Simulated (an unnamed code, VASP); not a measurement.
# One calculation of HfHSeS, two programs

Contents of INCAR:

```
ALGO = Normal
DIPOL = 0.5 0.5 0.333
EDIFF = 1E-6
ENCUT = 520
GGA = PE
IDIPOL = 3
ISIF = 2
ISMEAR = 0
ISPIN = 2
IVDW = 12
LASPH = T
LCHARG = F
LDIPOL = T
LMAXMIX = 4
LORBIT = 11
LREAL = F
LWAVE = F
MAGMOM = 0 0 0 1
NBANDS = 24
NELM = 150
PREC = Accurate
SIGMA = 0.05
```

File KPOINTS:

```
k-points
0
Gamma
  9 9 1
```

File POSCAR:

```
HfHSeS
1.0
    3.6754652049      0.0000000000      0.0000000000
   -1.8377326025      3.1830462382      0.0000000000
    0.0000000000      0.0000000000     20.0358552309
Hf S Se H
1 1 1 1
Direct
    0.0000000000      0.0000000000      0.2812299156
    0.3333333333      0.6666666667      0.3511632096
    0.6666666667      0.3333333333      0.1996420893
    0.6666666667      0.8333333333      0.5008947767
```

Input for the unnamed code:

```yaml
crystal:
  lattice:
    - [3.6754652049, 0.0, 0.0]
    - [-1.8377326025, 3.1830462382, 0.0]
    - [0.0, 0.0, 20.0358552309]
  atoms:
    - { symbol: Hf, position: [0.0, 0.0, 0.2812299156] }
    - { symbol: S, position: [0.3333333333, 0.6666666667, 0.3511632096] }
    - { symbol: Se, position: [0.6666666667, 0.3333333333, 0.1996420893] }
    - { symbol: H, position: [0.6666666667, 0.8333333333, 0.5008947767], spin: 1.0 }
basis:
  ecutwfc: 420
kpoints:
  mp_grid: { grid: [9, 9, 1] }
hamiltonian:
  xc: pbe
  dispersion: d3bj
scf:
  occupations: { method: gaussian, width: 0.05 }
output:
  forces: true
  eigenvalues: true
  populations: true
magnetization:
  spin_polarized: true
efield:
  axis: 3
  dipole_correction: true
  ramp_width: 0.04
```

Alike in both runs: task single point; functional PBE; dispersion D3(BJ); k mesh 9 × 9 × 1; occupations gaussian, width 0.05 eV; collinear spin.

```csv
,VASP,unnamed code
version,VASP 6.6.1,unnamed code
potentials or method,"VASP PAW PBE potentials, release 64 (Hf_pv, S, Se, H)","scalar-relativistic, plane waves, PAW"
plane-wave cutoff (eV),520,420
valence electrons in the cell,23,49
```

```tsv
	VASP	unnamed code	unnamed code less VASP
gap on the k mesh at the Fermi level (eV)	0.75	0.74	-0.011
least direct gap on the mesh (eV)	1.61	1.60	-0.011
rms of the force components (eV/Å)	0.022	0.006	-0.0159
net moment per atom (μB)	0.25	0.25	0.000
size of the moment on the site where the two differ most (μB)	0.38	0.89	+0.511
```

Site moments also hang on the region over which each program counts them. Atom by atom the forces differ by 0.022 eV/Å (rms over components). The two sets of potentials don't hold the same shells in valence.

Caveats: spin-orbit coupling is left out, which moves the levels of the heavy elements.

Run times:

- unnamed code: 53 s of wall time on 1 thread of an Intel Xeon Platinum 8259CL (Skylake/Cascade Lake), started by `dft run input.yaml --threads 1 --pin off --max-ram 3072MiB --backend cpu --events-out ev --progress --plain --runs-dir out`.

Each time is that of a single run on a shared host, so it is rough. A run may also have computed things that aren't shown. The unnamed code was a development build. These times show the scale of the cost.
